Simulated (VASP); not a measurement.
# SiH₂O: screened Coulomb integrals of an active space by constrained RPA

SiH₂O, molecule in box, 4 atoms in the cell. LDA, constrained RPA for the effective Coulomb interaction; PAW potentials O_GW, Si_GW, H_GW (LDA set).

Target states: HOMO and LUMO; Empty bands asked for: 120; Cutoff of the response function (eV): 90.

## Input

INCAR.step1:
```
SYSTEM = SiH2O
  ENCUT = 420
  PREC = Accurate
  ISMEAR = -1
  SIGMA = 0.02
  LASPH = .TRUE.
  EDIFF = 1E-7
  GGA = CA
  ALGO = Normal
  NELM = 150
  LWAVE = .TRUE.
  LCHARG = .FALSE.
```

INCAR.step2, as INCAR.step1 but for:
```
- ALGO = Normal
- NELM = 150
+ ALGO = Exact
+ NELM = 1
+ NBANDS = 126
+ LOPTICS = .TRUE.
```

INCAR.step3:
```
SYSTEM = SiH2O
  ENCUT = 420
  PREC = Accurate
  ISMEAR = -1
  SIGMA = 0.02
  LASPH = .TRUE.
  GGA = CA
  ALGO = CRPA
  NBANDS = 128
  ENCUTGW = 90
  PRECFOCK = Fast
  LOCALIZED_BASIS = BLOCH
  LWAVE = .FALSE.
  LCHARG = .FALSE.
  NCRPA_BANDS = 6 7
  NTARGET_STATES = 6 7
```

KPOINTS:
```
k-points
0
Gamma
  1 1 1
```

POSCAR:
```
SiH2O
1.0
    5.7200000000      0.0000000000      0.0000000000
    0.0000000000      7.2700000000      0.0000000000
    0.0000000000      0.0000000000      7.6000000000
O Si H
1 1 2
Direct
    0.4367919600      0.5859903700      0.6709078900
    0.4851311200      0.5304608000      0.4821447300
    0.5632080400      0.3439683600      0.4280526300
    0.4600786700      0.6560316400      0.3290921100
```

Commands (each step's output is kept before the next begins):
```
cat potpaw_LDA.64/O_GW/POTCAR potpaw_LDA.64/Si_GW/POTCAR potpaw_LDA.64/H_GW/POTCAR > POTCAR
cp INCAR.step1 INCAR
mpirun -np 4 vasp_std > vasp.out
cp INCAR.step2 INCAR
mpirun -np 4 vasp_std > vasp.out
cp INCAR.step3 INCAR
mpirun -np 4 vasp_std > vasp.out
```

## Result

- Screened Coulomb integral, mean over all pairs of target states (eV): 7.95
- Bare Coulomb integral, mean over all pairs (eV): 10.91
- Screened exchange between different states, mean (eV): 0.16
- Bare exchange between different states, mean (eV): 0.19

Target levels:

| Band | Energy (eV) | Occupation |
|---|---|---|
| 6 | -6.03 | 1.00 |
| 7 | -2.31 | 0.00 |

Screened density-density integrals (eV):

| Band | 6 | 7 |
|---|---|---|
| 6 | 9.53 | 7.16 |
| 7 | 7.16 | 7.94 |

Screened exchange integrals (eV):

| Band | 6 | 7 |
|---|---|---|
| 6 | 9.53 | 0.16 |
| 7 | 0.16 | 7.94 |

Bare density-density integrals (eV):

| Band | 6 | 7 |
|---|---|---|
| 6 | 15.35 | 9.11 |
| 7 | 9.11 | 10.07 |

Limits: the molecule sits in a small periodic box, whose images bear on all the integrals, and no larger one was tried.

VASP 6.6.1 took 95 s on 4 cores (AMD EPYC 9R45 (Zen 5)), a shared host.
